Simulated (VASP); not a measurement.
# Si (P6_3/mmc) in VASP: a series of runs, part 3 of 3

VASP 6.6.1. The steps go on from the part before.

### Step 5. Relaxation of cell and atoms, PBE

This run uses another cell than the first one, of 11.12 Å³/atom, 0.777 times its volume.

Contents of INCAR:

```
SYSTEM = Si
  ALGO = Normal
  EDIFF = 1E-7
  EDIFFG = -0.005
  ENCUT = 600
  GGA = PE
  IBRION = 2
  ISIF = 3
  ISMEAR = -1
  LASPH = .True.
  LCHARG = .False.
  LREAL = .False.
  LWAVE = .False.
  NELM = 100
  NSW = 100
  PREC = Accurate
  SIGMA = 0.05
```

Contents of KPOINTS:

```
k-points
0
Gamma
  15 15 8
  0 0 0
```

Contents of POSCAR:

```
Si
1.0
    2.5123336524      0.0000000000      0.0000000000
   -1.2561668262      2.1757447658      0.0000000000
    0.0000000000      0.0000000000      4.0699805169
Si
2
Direct
    0.3333333333      0.6666666667      0.2500000000
    0.6666666667      0.3333333333      0.7500000000
```

Potentials or basis: VASP PAW PBE potentials, release 64 (Si).

Launch:

```console
> cat potpaw_PBE.64/Si/POTCAR > POTCAR
> mpirun -np 1 vasp_std > vasp.out
```

OUTCAR:

```text
SYSTEM = Si
   EDIFF = 1E-7
   EDIFFG = -0.005
   ENCUT = 600
   GGA = PE
   IBRION = 2
   ISIF = 3
   ISMEAR = -1
   LASPH = .True.
   LREAL = .False.
   NELM = 100
   NSW = 100
   PREC = Accurate

 ion  position               nearest neighbor table
   1  0.333  0.667  0.250-   2 2.50   2 2.50   2 2.50   2 2.50   2 2.50   2 2.50
   2  0.667  0.333  0.750-   1 2.50   1 2.50   1 2.50   1 2.50   1 2.50   1 2.50

  LATTYP: Found a hexagonal cell.
 ALAT       =     2.5123336524
 C/A-ratio  =     1.6200000000

  Lattice vectors:

 A1 = (   2.5123336524,   0.0000000000,   0.0000000000)
 A2 = (  -1.2561668262,   2.1757447658,   0.0000000000)
 A3 = (   0.0000000000,   0.0000000000,   4.0699805169)

Analysis of symmetry for initial positions (statically):
=====================================================================
 Subroutine PRICEL returns:
 Original cell was already a primitive cell.

 Routine SETGRP: Setting up the symmetry group for a
 hexagonal supercell.

 Subroutine GETGRP returns: Found 24 space group operations
 (whereof 12 operations were pure point group operations)
 out of a pool of 24 trial point group operations.

The static configuration has the point symmetry D_3d.
 The point group associated with its full space group is D_6h.

Analysis of symmetry for dynamics (positions and initial velocities):
=====================================================================
 Subroutine PRICEL returns:
 Original cell was already a primitive cell.

 Routine SETGRP: Setting up the symmetry group for a
 hexagonal supercell.

 Subroutine GETGRP returns: Found 24 space group operations
 (whereof 12 operations were pure point group operations)
 out of a pool of 24 trial point group operations.

The dynamic configuration has the point symmetry D_3d.
 The point group associated with its full space group is D_6h.

 Subroutine INISYM returns: Found 24 space group operations
 (whereof 12 operations are pure point group operations),
 and found     1 'primitive' translations

----------------------------------------------------------------------------------------
[... 121 lines left out ...]
   IVDW    =     0    specifies the selected vdW correction
   LEPSILON=     F    determine dielectric tensor
   LRPA    =     F    only Hartree local field effects (RPA)
 conjugate gradient relaxation of ions
 non-spin polarized calculation
  energy-cutoff  :      600.00
  volume of cell :       22.25
 maximum number of plane-waves:       764
 NGX is ok and might be reduce to    20
   NGX =  9   NGY =  9   NGZ = 17

--------------------------------------- Ionic step        1  -------------------------------------------

 number of electron       8.0000000 magnetization

 Free energy of the ion-electron system (eV)
  ---------------------------------------------------
  ext. energy  EPLUGINS =         0.00000000
  ---------------------------------------------------
  free energy    TOTEN  =        -9.18922795 eV

  energy without entropy =       -9.18360711  energy(sigma->0) =       -9.18641753

------------------------ aborting loop because EDIFF is reached ----------------------------------------

  FORCE on cell =-STRESS in cart. coord.  units (eV):
  Direction    XX          YY          ZZ          XY          YZ          ZX
  --------------------------------------------------------------------------------------
  -------------------------------------------------------------------------------------
  Total        5.1176903      5.1176903      6.5992751     -0.0000000      0.0000000      0.0000000
  in kB      368.5589749    368.5589749    475.2577663     -0.0000000      0.0000000      0.0000000
  external PRESSURE =     404.1252387 kB  Pullay stress =       0.0000000 kB
[... 23 lines left out ...]
--------------------------------------- Ionic step        2  -------------------------------------------

 number of electron       8.0000000 magnetization

 E-fermi :   8.6508     XC(G=0): -10.7250

 val. band max:        8.5998977262   @ k =   0.2667   0.2000   0.2500
 cond. band min:       8.6550439625   @ k =   0.4000   0.1333   0.0000
 fundamental gap:      0.0551462363
 Fermi energy:         8.6508182234

 k-point     1 :       0.0000    0.0000    0.0000
  band No.  band energies     occupation
      1      -4.7265      2.00000
      2       1.0716      2.00000
      3       2.3857      2.00000
      4      16.2663      0.00000
      5      16.2663      0.00000
      6      17.7825      0.00000
      7      17.7825      0.00000
      8      19.4433      0.00000
[... 468 lines left out ...]
--------------------------------------- Ionic step        8  -------------------------------------------

 number of electron       8.0000000 magnetization

 Free energy of the ion-electron system (eV)
  ---------------------------------------------------
  ext. energy  EPLUGINS =         0.00000000
  ---------------------------------------------------
  free energy    TOTEN  =        -9.83837920 eV

  energy without entropy =       -9.83173155  energy(sigma->0) =       -9.83505537

 E-fermi :  10.3316     XC(G=0): -11.2362

 val. band max:       10.3107700355   @ k =   0.4000  -0.0000   0.1250
 cond. band min:      10.3347178840   @ k =   0.2667   0.2000   0.5000
 fundamental gap:      0.0239478485
 Fermi energy:        10.3315888664

 k-point     1 :       0.0000    0.0000    0.0000
  band No.  band energies     occupation
      1      -4.2476      2.00000
      2       2.0937      2.00000
      3       3.1225      2.00000
      4      19.2013      0.00000
      5      19.2013      0.00000
      6      20.5103      0.00000
      7      20.5103      0.00000
      8      21.1579      0.00000
[... 282 lines left out ...]
  FREE ENERGIE OF THE ION-ELECTRON SYSTEM (eV)
  ---------------------------------------------------
  free  energy   TOTEN  =        -9.8383791950 eV

  energy  without entropy=       -9.8317315474  energy(sigma->0) =       -9.83505537

 reached required accuracy - stopping structural energy minimisation
```

CONTCAR:

```text
Si
   1.00000000000000
     2.6892749227917387    0.0000000000000000   -0.0000000000000000
    -1.3446374613958694    2.3289804009451776    0.0000000000000000
     0.0000000000000000   -0.0000000000000000    4.5727713858981227
  Si
     2
Direct
     0.3333333332999970    0.6666666667000030    0.2500000000000000
     0.6666666667000030    0.3333333332999970    0.7500000000000000

  0.00000000E+00  0.00000000E+00  0.00000000E+00
  0.00000000E+00  0.00000000E+00  0.00000000E+00
```

Wall time 2.6 min (1 thread of Intel Xeon 8259CL, shared host); peak memory 0.15 GiB.

Results:

```
Free energy                            : -9.8384 eV
Relaxed volume                         : 14.32 Å³/atom
Relaxed cell                           : a = 2.689 Å, b = 2.689 Å, c = 4.573 Å, α = 90.00°, β = 90.00°, γ = 120.00°
Space group after relaxing (to 0.05 Å) : P6_3/mmc (No. 194)
Energy gained by relaxing              : 324.6 meV/atom
Ionic steps                            : 8
Pressure after relaxing                : 0.0 GPa
Band gap on the k mesh                 : zero (band 4 reaches 19.20 eV, above the bottom of band 5 at 6.70 eV)
```

Step by step:
```csv
step,energy change (eV),largest force (eV/Å),pressure (GPa),volume (Å³)
1,0.0000,0.0000,40.41,22.25
2,-0.5326,0.0000,-8.32,32.55
3,-0.6437,0.0000,0.34,28.56
4,-0.6439,0.0000,-0.23,28.74
5,-0.6466,0.0000,-0.22,28.71
6,-0.6479,0.0000,0.27,28.60
7,-0.6491,0.0000,-0.06,28.65
8,-0.6492,0.0000,-0.01,28.64
```

Final structure:
```
Si
1.0
     2.68927    0.00000    0.00000
    -1.34464    2.32898    0.00000
     0.00000    0.00000    4.57277
Si
2
Direct
  0.33333 0.66667 0.25000
  0.66667 0.33333 0.75000
```

Caveat: the volume moved by over 15 % at a fixed basis, so the end points are rough.

### Step 6. Relaxation of cell and atoms, PBE

This run uses another cell than the first one, of 11.12 Å³/atom, 0.777 times its volume.

Contents of INCAR:

```
SYSTEM = Si
PREC = Accurate
ENCUT = 600
EDIFF = 1E-6
ISMEAR = -1
SIGMA = 0.05
LREAL = .False.
LASPH = .True.
NELM = 60
ALGO = Normal
ISIF = 3
LWAVE = .False.
LCHARG = .False.
GGA = PE
IBRION = 2
NSW = 100
EDIFFG = -0.005
```

Contents of KPOINTS:

```
regular mesh
0
Gamma
  19 19 10
  0 0 0
```

POSCAR is that of step 5.

Potentials or basis: VASP PAW PBE potentials, release 64 (Si).

Launch:

```console
> cat potpaw_PBE.64/Si/POTCAR > POTCAR
> mpirun -np 1 vasp_std > vasp.out
```

It took 4.5 min on 1 thread of Intel Xeon 8259CL, shared host; peak memory 0.17 GiB.

It converged, with:

```yaml
Free_energy: -9.8366 eV
Relaxed_volume: 14.38 Å³/atom
Relaxed_cell: a = 2.700 Å, b = 2.700 Å, c = 4.556 Å, α = 90.00°, β = 90.00°, γ = 120.00°
Space_group_after_relaxing_to_0.05_Å: P6_3/mmc (No. 194)
Energy_gained_by_relaxing: 323.0 meV/atom
Ionic_steps: 12
Pressure_after_relaxing: 0.0 GPa
Band_gap_on_the_k_mesh: zero (band 4 reaches 19.04 eV, above the bottom of band 5 at 6.95 eV)
```

The path:
| step | energy change (eV) | largest force (eV/Å) | pressure (GPa) | volume (Å³) |
| --- | --- | --- | --- | --- |
| 1 | 0.0000 | 0.0000 | 40.22 | 22.25 |
| 2 | -0.5358 | 0.0000 | -8.29 | 32.50 |
| 3 | -0.6417 | 0.0000 | 0.36 | 28.60 |
| 4 | -0.6420 | 0.0000 | -0.16 | 28.78 |
| 5 | -0.6444 | 0.0000 | -0.06 | 28.75 |
| 6 | -0.6454 | 0.0000 | 0.20 | 28.66 |
| 7 | -0.6456 | 0.0000 | 0.17 | 28.68 |
| 8 | -0.6459 | 0.0000 | 0.08 | 28.72 |
| 9 | -0.6459 | 0.0000 | 0.12 | 28.70 |
| 10 | -0.6459 | 0.0000 | 0.11 | 28.71 |
| 11 | -0.6459 | 0.0000 | 0.10 | 28.71 |
| 12 | -0.6459 | 0.0000 | -0.03 | 28.75 |

Final structure:
```
CELL_PARAMETERS angstrom
2.69964 0.00000 0.00000
-1.34982 2.33795 0.00000
0.00000 0.00000 4.55574
ATOMIC_POSITIONS crystal
Si 0.33333 0.66667 0.25000
Si 0.66667 0.33333 0.75000
```

Levels at points of the mesh, in eV from the Fermi level:
```tsv
k point	band 1	band 2	band 3	band 4	band 5	band 6	band 7	band 8
(0.00, 0.00, 0.00)	-14.48	-8.06	-7.09	8.76	8.76	10.11	10.11	11.01
(0.00, 0.00, 0.50)	-12.74	-12.74	0.71	0.71	10.07	10.07	10.07	10.07
```

Caveat: the volume moved by over 15 % at a fixed basis, so the end points are rough.

### Step 7. Overview

| task | level | cell | k mesh | cutoff (eV) | gap on the mesh (eV) | pressure (GPa) | relaxed volume (Å³/atom) |
| --- | --- | --- | --- | --- | --- | --- | --- |
| single point | PBE | a = 2.690, b = 2.690, c = 4.573 Å, angles 90.0, 90.0, 120.0°, 2 atoms | 15 × 15 × 8 | 520 | none | 0.0 | - |
| single point | PBEsol | a = 2.725, b = 2.725, c = 4.633 Å, angles 90.0, 90.0, 120.0°, 2 atoms | 15 × 15 × 8 | 520 | none | -5.3 | - |
| single point | PBE | a = 2.700, b = 2.700, c = 4.555 Å, angles 90.0, 90.0, 120.0°, 2 atoms | 19 × 19 × 10 | 520 | none | -0.1 | - |
| relaxation of cell and atoms | PBE | relaxed from a = 2.512, b = 2.512, c = 4.070 Å, angles 90.0, 90.0, 120.0°, 2 atoms | 15 × 15 × 8 | 600 | none | 0.0 | 14.32 |
| relaxation of cell and atoms | PBE | relaxed from a = 2.512, b = 2.512, c = 4.070 Å, angles 90.0, 90.0, 120.0°, 2 atoms | 19 × 19 × 10 | 600 | none | 0.0 | 14.38 |

Alike in all rows: potentials or basis VASP PAW PBE potentials, release 64 (Si); no spin polarisation; smearing fermi-dirac 0.05 eV.

Caveats: the volume moved by over 15 % at a fixed basis, so the end points are rough (some runs); the PAW data sets were made with another functional, which shifts forces and pressure a little (some runs).

Total energies depend on the potentials used, so only differences within one code and one set of settings carry meaning.
